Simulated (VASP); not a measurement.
All values below come from MS2 meta-GGA, VASP's PBE PAW potentials (set 64) (plane waves; VASP).

A VASP calculation is set up with these files.

**INCAR**
```
SYSTEM = ZrN
PREC = Accurate; ENCUT = 520; LREAL = .False.
LASPH = .True.
EDIFF = 1E-6; NELM = 100; ALGO = Normal
LMAXMIX = 4; LMIXTAU = .True.
ISMEAR = 1; SIGMA = 0.1
METAGGA = MS2
IBRION = 2; NSW = 60; ISIF = 3
EDIFFG = -0.01
LWAVE = .False.; LCHARG = .False.
```

**POSCAR**
```
ZrN
1.0
  0.0000000000   2.2900000000   2.2900000000
  2.2900000000   0.0000000000   2.2900000000
  2.2900000000   2.2900000000   0.0000000000
Zr N
1 1
Direct
  0.0000000000   0.0000000000   0.0000000000
  0.5000000000   0.5000000000   0.5000000000
```

KPOINTS:
```
Automatic mesh
0
Gamma
12 12 12
0 0 0
```

POTCAR, in this order: Zr_sv N (PBE.64 set). Program: vasp_std.

Question: Predict the energy per atom (σ→0), volume per atom, band gap (on the k-mesh).

Answer: 
- energy per atom (σ→0): -11.265 eV/atom
- band gap (on the k-mesh): none (metal, semimetal or under 0.01 eV)
- volume per atom: 11.96 Å^3/atom

### OSZICAR
```
...
DAV:   3    -0.225293436354E+02    0.53409E-03   -0.76214E-03  2500   0.729E-01    0.107E-01
DAV:   4    -0.225294838856E+02   -0.14025E-03   -0.15007E-04  1968   0.150E-01    0.616E-02
DAV:   5    -0.225295108575E+02   -0.26972E-04   -0.39872E-05  2224   0.790E-02    0.238E-02
DAV:   6    -0.225295216976E+02   -0.10840E-04   -0.70054E-05  2440   0.895E-02    0.218E-02
DAV:   7    -0.225295275711E+02   -0.58735E-05   -0.20483E-05  2480   0.416E-02    0.482E-03
DAV:   8    -0.225295297163E+02   -0.21452E-05   -0.13726E-06  1220   0.150E-02    0.135E-03
DAV:   9    -0.225295300962E+02   -0.37989E-06   -0.46240E-07   880   0.772E-03
   3 F= -.22529530E+02 E0= -.22529774E+02  d E =-.282309E-03
```

The compound is ZrN in the rock salt structure. This run relaxes it. Symmetry was kept, so distortions that lower it aren't found. The electron count is odd and the run is not spin-polarised, which forces a metal.
